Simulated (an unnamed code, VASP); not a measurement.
**Cross-check of AlGa8N9 (random wurtzite alloy of AlN and GaN) between VASP and the unnamed code**

One calculation is typed for both programs; each brings its own data sets. How far apart do they land? The cell is taken from a series of runs on this material, whose earlier steps may have relaxed, scaled, displaced or heated it; both programs get it as it stands.

Main program and level: unnamed code; plane waves, with VASP 6.6.1 beside it; PBE.

**1. The starting structure**

The cell holds 72 atoms: 32 Ga, 36 N and 4 Al. Its edges and angles: a = 9.541 Å, b = 9.541 Å, c = 10.325 Å, α = 90.0°, β = 90.0°, γ = 120.0°. It derives from AlN (wurtzite), repeated 3×3×2. Wurtzite AlN, 3 x 3 x 2 conventional cells, 32 of 36 Al sites given to Ga at random (x = 0.889), lattice by Vegard's rule (a = 3.18 A, c = 5.162 A); (so at first; earlier steps may have moved the atoms), displaced by a Gaussian of 0.02 A.

As a file:

```xyz
72
Lattice="9.5412 0.0000 0.0000 -4.7706 8.2629 0.0000 0.0000 0.0000 10.3248" Properties=species:S:1:pos:R:3 pbc="T T T"
Ga    0.0066    0.0173    0.0107
Ga   -0.0002    1.8357    2.5621
Ga    0.0061    0.0131    5.1535
Ga    7.9304    2.7792    0.0045
Ga   -1.6084    4.5829    2.5659
Ga   -1.5945    2.7906    5.1264
Ga    6.3335    5.4948   10.2979
Ga   -3.1995    7.3484    2.6198
Ga    6.3170    5.4861    5.1886
Ga   -3.1540    7.3548    7.7342
Ga    3.1787    1.8758    2.5626
Ga   -1.5780    8.2471    5.1833
Ga    3.1895    1.8345    7.7338
Ga    1.6259    2.7482   10.3187
Ga    1.6009    4.5640    2.5719
Ga    1.6091    2.7729    5.1844
Ga    1.6300    4.6234    7.7627
Ga   -0.0346    5.5065   10.3131
Ga   -0.0135    7.3224    2.5819
Ga    0.0065    7.3673    7.7315
Ga    6.3799    0.0281    0.0183
Ga    6.3748    1.8379    2.5643
Ga    6.3542    0.0311    5.1891
Ga    6.4126    1.8226    7.7793
Ga    4.7632    2.7519   10.3070
Ga    4.7529    4.5735    2.5724
Ga    4.7585    2.7486    5.1301
Ga    4.7528    4.5849    7.7320
Ga    3.1705    5.5072    0.0161
Ga    3.1782    7.3249    2.5753
Ga    3.2085    5.4615    5.1915
Ga    3.1712    7.3511    7.7308
N    -0.0149    1.8597    0.6357
N     9.5031    0.0129    3.2013
N    -0.0258    1.8544    5.7983
N     0.0060    0.0386    8.3658
N    -1.6346    4.5637    0.6337
N     7.9339    2.7644    3.2205
N    -1.5944    4.5841    5.8056
N     7.9389    2.7677    8.3681
N    -3.1768    7.3342    0.6144
N     6.3403    5.4916    3.2063
N    -3.1761    7.3431    5.8164
N    -3.1814    5.5386    8.3463
N     3.2035    1.8403    0.6258
N    -1.6098    8.2533    3.2315
N     3.1978    1.8127    5.7750
N     3.1655    0.0002    8.3962
N     1.5894    4.6127    0.6457
N     1.5839    2.7830    3.2429
N     1.6095    4.6448    5.7907
N     1.6008    2.7738    8.3445
N    -0.0010    7.3442    0.6817
N    -0.0141    5.5074    3.2077
N    -0.0305    7.3395    5.8098
N     0.0200    5.5334    8.3675
N     6.3744    1.8603    0.5996
N     1.6146    8.2477    3.2319
N     6.3201    1.8658    5.8205
N     6.3617    0.0288    8.3773
N     4.7608    4.5918    0.6554
N     4.7838    2.7483    3.2000
N     4.7745    4.6121    5.8026
N     4.7610    2.7397    8.3902
N     3.1833    7.4042    0.6294
N     3.1992    5.5002    3.2108
N     3.2059    7.3382    5.7561
N     3.1618    5.5006    8.3759
Al   -0.0129    1.8505    7.7155
Al   -1.6147    4.5624    7.7429
Al    3.2121    0.0086    0.0056
Al   -0.0045    5.4996    5.1651
```

**2. The unnamed code: single point, PBE**

The unnamed code runs on its default PAW (the set named soft_2) files.

A single point takes one fixed geometry, so differences don't come from the geometry; what else differs is listed under the comparison.

input.yaml

```yaml
crystal:
  lattice:
    - [9.5412, 0.0, 0.0]
    - [-4.7706, 8.26292, 0.0]
    - [0.0, 0.0, 10.3248]
  atoms:
    - { symbol: Ga, position: [0.00174, 0.00209, 0.00104] }
    - { symbol: "N", position: [0.11097, 0.22507, 0.06157] }
    - { symbol: Ga, position: [0.11106, 0.22216, 0.24815] }
    - { symbol: "N", position: [0.99679, 0.00156, 0.31006] }
    - { symbol: Ga, position: [0.00143, 0.00159, 0.49914] }
    - { symbol: "N", position: [0.10951, 0.22443, 0.56159] }
    - { symbol: Al, position: [0.11062, 0.22395, 0.74728] }
    - { symbol: "N", position: [0.00296, 0.00467, 0.81026] }
    - { symbol: Ga, position: [0.99935, 0.33635, 0.00044] }
    - { symbol: "N", position: [0.10484, 0.55231, 0.06138] }
    - { symbol: Ga, position: [0.10875, 0.55464, 0.24852] }
    - { symbol: "N", position: [0.99882, 0.33455, 0.31192] }
    - { symbol: Ga, position: [0.00174, 0.33772, 0.49651] }
    - { symbol: "N", position: [0.11028, 0.55478, 0.5623] }
    - { symbol: Al, position: [0.10684, 0.55215, 0.74993] }
    - { symbol: "N", position: [0.99954, 0.33495, 0.81049] }
    - { symbol: Ga, position: [0.9963, 0.66499, 0.99739] }
    - { symbol: "N", position: [0.11084, 0.8876, 0.05951] }
    - { symbol: Ga, position: [0.10932, 0.88932, 0.25374] }
    - { symbol: "N", position: [0.99682, 0.66461, 0.31054] }
    - { symbol: Ga, position: [0.99405, 0.66394, 0.50254] }
    - { symbol: "N", position: [0.11146, 0.88868, 0.56334] }
    - { symbol: Ga, position: [0.11448, 0.8901, 0.74909] }
    - { symbol: "N", position: [0.00171, 0.67029, 0.80837] }
    - { symbol: Al, position: [0.33718, 0.00104, 0.00054] }
    - { symbol: "N", position: [0.44711, 0.22272, 0.06061] }
    - { symbol: Ga, position: [0.44666, 0.22701, 0.2482] }
    - { symbol: "N", position: [0.33069, 0.99883, 0.31298] }
    - { symbol: Ga, position: [0.33365, 0.99808, 0.50202] }
    - { symbol: "N", position: [0.44485, 0.21938, 0.55933] }
    - { symbol: Ga, position: [0.44529, 0.22201, 0.74905] }
    - { symbol: "N", position: [0.33178, 2.0e-05, 0.81321] }
    - { symbol: Ga, position: [0.3367, 0.33259, 0.99941] }
    - { symbol: "N", position: [0.4457, 0.55824, 0.06254] }
    - { symbol: Ga, position: [0.44396, 0.55235, 0.2491] }
    - { symbol: "N", position: [0.33441, 0.3368, 0.31409] }
    - { symbol: Ga, position: [0.33644, 0.33558, 0.50213] }
    - { symbol: "N", position: [0.44975, 0.56212, 0.56085] }
    - { symbol: Ga, position: [0.45061, 0.55954, 0.75185] }
    - { symbol: "N", position: [0.33562, 0.33569, 0.8082] }
    - { symbol: Ga, position: [0.32958, 0.66641, 0.99887] }
    - { symbol: "N", position: [0.4443, 0.88882, 0.06603] }
    - { symbol: Ga, position: [0.44168, 0.88618, 0.25007] }
    - { symbol: "N", position: [0.33178, 0.66652, 0.31068] }
    - { symbol: Al, position: [0.33231, 0.66557, 0.50026] }
    - { symbol: "N", position: [0.44092, 0.88824, 0.5627] }
    - { symbol: Ga, position: [0.44649, 0.89161, 0.74883] }
    - { symbol: "N", position: [0.33693, 0.66967, 0.81043] }
    - { symbol: Ga, position: [0.67037, 0.0034, 0.00177] }
    - { symbol: "N", position: [0.78066, 0.22514, 0.05807] }
    - { symbol: Ga, position: [0.77935, 0.22243, 0.24836] }
    - { symbol: "N", position: [0.6683, 0.99816, 0.31302] }
    - { symbol: Ga, position: [0.66785, 0.00376, 0.50259] }
    - { symbol: "N", position: [0.7753, 0.2258, 0.56374] }
    - { symbol: Ga, position: [0.78239, 0.22058, 0.75346] }
    - { symbol: "N", position: [0.6685, 0.00348, 0.81138] }
    - { symbol: Ga, position: [0.66574, 0.33304, 0.99828] }
    - { symbol: "N", position: [0.77683, 0.55571, 0.06348] }
    - { symbol: Ga, position: [0.77489, 0.5535, 0.24915] }
    - { symbol: "N", position: [0.66769, 0.33261, 0.30993] }
    - { symbol: Ga, position: [0.66505, 0.33264, 0.49687] }
    - { symbol: "N", position: [0.77949, 0.55817, 0.56201] }
    - { symbol: Ga, position: [0.77557, 0.55488, 0.74888] }
    - { symbol: "N", position: [0.66478, 0.33157, 0.81263] }
    - { symbol: Ga, position: [0.66554, 0.66649, 0.00156] }
    - { symbol: "N", position: [0.78168, 0.89608, 0.06096] }
    - { symbol: Ga, position: [0.77634, 0.88648, 0.24943] }
    - { symbol: "N", position: [0.66813, 0.66565, 0.31098] }
    - { symbol: Ga, position: [0.66676, 0.66096, 0.50282] }
    - { symbol: "N", position: [0.78005, 0.88809, 0.5575] }
    - { symbol: Ga, position: [0.77719, 0.88965, 0.74876] }
    - { symbol: "N", position: [0.66423, 0.6657, 0.81124] }
kpoints:
  mp_grid: { grid: [1, 1, 1] }
hamiltonian:
  xc: pbe
scf:
  occupations: { method: fixed }
output:
  forces: true
  stress: true
  populations: intrinsic
  dos:
    method: { smearing: { sigma: 0.1 } }
    de: 0.1
    projected: { site_lists: { Al: [Al], Ga: [Ga], "N": ["N"] } }
  eigenvalues: true
  write_density: true
  write_potential: true
  volumetric_format: npy
```

Command:

```console
dft run input.yaml --threads 4 --pin off --max-ram 8192MiB --backend cpu --events-out ev --progress --plain --runs-dir out
```

Numbers of over 12 decimals in the logs are rounded to 6 here.

The program printed:

```text
Engine: dft, aarch64-unknown-linux-gnu
Pseudopotentials: kind: paw
Pseudopotential: Ga, paw, valence charge 13, recommended cutoff 420 eV (normal), Ga.paw
Pseudopotential: N, paw, valence charge 5, recommended cutoff 420 eV (normal), N.paw
Pseudopotential: Al, paw, valence charge 3, recommended cutoff 420 eV (normal), Al.paw
Functional definition: PBE
  parameter kappa = 0.804
  parameter beta = 0.066725
  exchange = pbe_x(kappa = kappa, mu = beta*pi^2/3)
  correlation = pbe_c(beta = beta)
Crystal: 72 atoms, lattice volume = 813.988 Å³
Basis set: ecut = 420 eV, 15863 PW (Γ), exchange–correlation on 128×128×144 points (8 copies of the dense FFT grid, shifted against one another)
Bands: 376, of which v1, the nominal top of the filled ones, is band 304 counted from 1 (303 counted from 0)
Symmetry: 1 space group operations
Space group: P1 (ITA 1), of the structure as read, at distance tolerance 9.3e-5 Å
k-points: 1
Non-local potential: Ga, projectors of the file, l = 0: 2, l = 1: 2, l = 2: 3, l = 3: 1
Non-local potential: N, projectors of the file, l = 0: 2, l = 1: 2, l = 2: 1
Non-local potential: Al, projectors of the file, l = 0: 2, l = 1: 2, l = 2: 1
PAW form: soft (Blöchl's): semilocal exchange-correlation on the pseudo side does not see the compensation charge
PAW one-centre angular grid: Ga, 590 points (default); XC on 64 Gauss nodes
PAW one-centre angular grid: N, 110 points (default); XC on 64 Gauss nodes
PAW one-centre angular grid: Al, 110 points (default); XC on 64 Gauss nodes
Initial density: superposition of atomic densities (neutral atoms: chi_scale 0, normalization atom), corrected by the library's trained network
Initial wavefunctions: pseudopotential atomic-orbital guess
Functional: x = pbe(κ = 0.804, μ = 0.219515), c = pbe(β = 0.066725)
SCF iter   1: F=—  HF=-137063.675780 eV  |F-HF|=—  |Δ(HF+E_count)|=         —  Δρ=5.44e-3  dr2=2.14e-1  ethr=1.77e-3  ⟨swp⟩=5.0  Hψ=1167  notcnv=0  defer=68
preconditioner: auto → Resta (q_TF=auto, 2.599 Å⁻¹)  ε∞=4.8  [insulator: Δε(μ)=2.114 eV  Ē_g=16.357 eV  n_scr=236 (ndim 8)  ℏωp=32.1 eV  f_vac=0.004  ε∞_Penn≈4.8]
SCF iter   2: F=—  HF=-137063.632291 eV  |F-HF|=—  |Δ(HF+E_count)|=   4.35e-2  Δρ=2.23e-3  dr2=2.21e-2  ethr=3.51e-5  ⟨swp⟩=2.0  Hψ=710  notcnv=0  defer=70
SCF iter   3: F=—  HF=-137063.634655 eV  |F-HF|=—  |Δ(HF+E_count)|=   2.36e-3  Δρ=9.89e-4  dr2=5.49e-3  ethr=3.64e-6  ⟨swp⟩=2.0  Hψ=310  notcnv=0  defer=70
SCF iter   4: F=—  HF=-137063.636799 eV  |F-HF|=—  |Δ(HF+E_count)|=   2.14e-3  Δρ=2.34e-4  dr2=4.18e-4  ethr=9.03e-7  ⟨swp⟩=3.0  Hψ=614  notcnv=0  defer=70
SCF iter   5: F=—  HF=-137063.636773 eV  |F-HF|=—  |Δ(HF+E_count)|=   2.60e-5  Δρ=1.18e-4  dr2=8.67e-5  ethr=6.88e-8  ⟨swp⟩=2.0  Hψ=611  notcnv=0  defer=68
SCF iter   6: F=—  HF=-137063.637064 eV  |F-HF|=—  |Δ(HF+E_count)|=   2.91e-4  Δρ=3.27e-5  dr2=9.63e-6  ethr=1.43e-8  ⟨swp⟩=2.0  Hψ=612  notcnv=0  defer=68
SCF iter   7: F=—  HF=-137063.637071 eV  |F-HF|=—  |Δ(HF+E_count)|=   6.43e-6  Δρ=1.64e-5  dr2=2.11e-6  ethr=1.58e-9  ⟨swp⟩=2.0  Hψ=612  notcnv=0  defer=68
SCF iter   8: F=-137063.637071 eV  HF=-137063.637071 eV  |F-HF|=4.72e-8  |Δ(HF+E_count)|=   1.86e-7  Δρ=2.93e-6  dr2=6.17e-8  ethr=1.64e-11  ⟨swp⟩=14.0  Hψ=2977  notcnv=0
SCF 1 converged in 8 iterations: F = -137063.637071 eV  dr2 = 6.17e-8
  greatest PAW one-centre occupation: 0.995 electrons in one spin orbital (limit 2), on the Ga atom at site 22 (counted from 0), in its partial waves of l = 2
SCF converged after 8 iterations
Free energy (F): -137063.637071 eV
Harris-Foulkes:  -137063.637071 eV  (|F-HF|=4.72e-8)
Internal energy: -137063.637071 eV  (E = F + TS)
E sigma→0 (E₀):  -137063.637071 eV
Fermi energy:    9.554508 eV
--- Per-component energies (eV) ---
  E_band       = -124.396624
  E_kinetic    = 8570.608617
  E_local      = -66997.604811  (includes V_loc(G=0)·N_el)
  E_nonlocal   = 15406.046981
  E_hartree    = 30864.788502
  E_xc         = -4529.002194
  E_vxc        = -4725.235835  (∫ρ·V_xc dr)
  E_paw        = -70244.007366  (= ΣΔE_a)
  E_vpaw       = -14107.788142  (= ΣTr[D̂ρ^β])
  E_aug_tail   = 0.000957  (compensation charges beyond the density's cutoff)
  E_ewald      = -50134.467756
  E_smearing   = -0.000000  (= −TS)
  E_closure    = -0.000000  (closes the sum)
  Σ components = -137063.637071   (vs F -137063.637071, Δ=0.00e0)
--- Forces (eV/Å), atoms counted from 1 ---
  atom   1  Ga     0.26758134    -0.02974180    -0.42104905
  atom   2  N      0.44676730     0.15000856    -0.20026392
  atom   3  Ga    -0.09324762     0.22365352     0.38561935
  atom   4  N      0.55398877    -0.00075742     0.17736820
  atom   5  Ga     0.03388588     0.02042790     0.06342525
  atom   6  N      0.37803199     0.09271624     0.62804624
  atom   7  Al     0.25078281     0.02586645     0.43888448
  atom   8  N     -0.16499564     0.48112875    -0.27074966
[...]
atom  12  N      0.29312393    -0.15242500    -0.47112788
  atom  13  Ga    -0.30782716    -0.54045143     0.60840910
  atom  14  N      0.67996519     0.68556330     0.53307456
  atom  15  Al     0.38900754     0.70423177    -0.03187755
  atom  16  N      1.26489754     0.51106861    -0.30693686
  atom  17  Ga     0.03084700     0.44640132     0.15519880
  atom  18  N      0.82276364     0.62520474     0.09263562
  atom  19  Ga     0.02477596    -0.19476419    -0.65460490
  atom  20  N      0.01568775     0.13225104     0.42333933
  atom  21  Ga     1.05232575     0.60922288    -0.59596951
  atom  22  N     -0.16310950    -0.01302724    -0.50716717
  atom  23  Ga    -0.65780662     0.25544451     0.27261284
  atom  24  N      0.53442735    -1.18224330    -0.09019739
  atom  25  Al    -0.51674839    -0.39662966     0.22703541
  atom  26  N     -0.26334858    -0.97220382    -0.16999698
  atom  27  Ga    -0.10918613    -0.79437735     0.49699213
[...]
atom  65  Ga     0.14864595     0.54707705    -0.10368322
  atom  66  N      0.04393859    -0.93008213     0.01926993
  atom  67  Ga    -0.11963816     0.10140650     0.15080279
  atom  68  N     -0.32354106    -0.20754363     0.19941648
  atom  69  Ga    -0.40909511     1.18286796    -0.88849539
  atom  70  N     -0.45582477     0.02560461     0.60065806
  atom  71  Ga     0.48139494     0.11935965    -0.08657838
  atom  72  N      0.84600410     0.60186620     0.37219365
  max |Σ_I F_I| component: 3.20e-5 eV/Å
--- Stress (GPa, compression-positive) ---
        6.332511       0.232601       0.172268
        0.232602       6.229697      -0.269444
        0.172267      -0.269441       4.977909
  P = ⅓ Tr σ = 5.8467 GPa (58.467 kbar)
--- Band table (eV) ---
  k-point 0: bands = [... 300 lower, 9.0675, 9.5140, 9.5454, 9.5545, 11.6397, 13.8760, 13.9152, 13.9611, ... 68 higher]
--- intrinsic populations: 72 sites ---
  site symbol       q [e]
     0     Ga     12.2286
     1      N      5.7840
     2     Ga     12.2148
     3      N      5.7838
     4     Ga     12.2203
     5      N      5.8602
     6     Al      1.8841
     7      N      5.8571
     8     Ga     12.2151
     9      N      5.7863
    10     Ga     12.2182
    11      N      5.7850
    12     Ga     12.2286
    13      N      5.9306
    14     Al      1.8865
    15      N      5.9376
    16     Ga     12.2240
    17      N      5.8504
    18     Ga     12.2295
    19      N      5.7828
    20     Ga     12.2183
    21      N      5.7863
    22     Ga     12.2212
    23      N      5.8556
[...]
64     Ga     12.2159
    65      N      5.7832
    66     Ga     12.2113
    67      N      5.7864
    68     Ga     12.2152
    69      N      5.7818
    70     Ga     12.2291
    71      N      5.7824
  spilling = 0.000000 (of n_electrons = 608.000000)
```

It took 15 s on 4 threads of Arm Neoverse V2, shared host; peak memory 1.2 GiB.

(Continued in part 2 of 2.)

[Lines on the potential files, build, host, timing and source positions are cut from VASP's logs without a mark.]

[Logs are printed without paths, hosts, clocks, repeated set-up lines and the standing remarks that a program may print on its own settings, such as how far it seeks lower states.]

[Hosts, paths, dates, database ids (printed as entryN), source tags and the programs' standing remarks are cut or masked in the printed files.]

[VASP runs that did not converge can be left out without a line of their own.]
